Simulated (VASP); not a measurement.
CuI (space group P6_3mc): the band gap from VASP (plane waves, PAW) at several levels of theory. Gaps are without spin-orbit coupling. Each level names its cell: its own relaxed one, PBE's, or the starting one. A gap is the smallest over the k-mesh and a band path; hybrids may have named points in place of the path, and GW has the mesh alone.

```csv
level,band gap (eV)
PBEsol (own cell),1.24
r2SCAN (own cell),1.73
```

The cell of the PBEsol (own cell) run:

```
CELL_PARAMETERS angstrom
      4.18335     0.00000     0.00000
     -2.09167     3.62288     0.00000
      0.00000     0.00000     6.89799
ATOMIC_POSITIONS crystal
  Cu 0.66667 0.33333 0.87322
  Cu 0.33333 0.66667 0.37322
  I  0.66667 0.33333 0.50178
  I  0.33333 0.66667 0.00178
```

Only levels that ran to the end are used. Left out are those held back, those with too coarse a band path, GW runs whose mesh misses a band edge, hybrids' fits of cells that aren't cubic and levels without matching references; a question may draw on a part of the rest.

The structure comes from a computed database's CuI entry (P6_3mc); how it stands against other phases isn't given here.
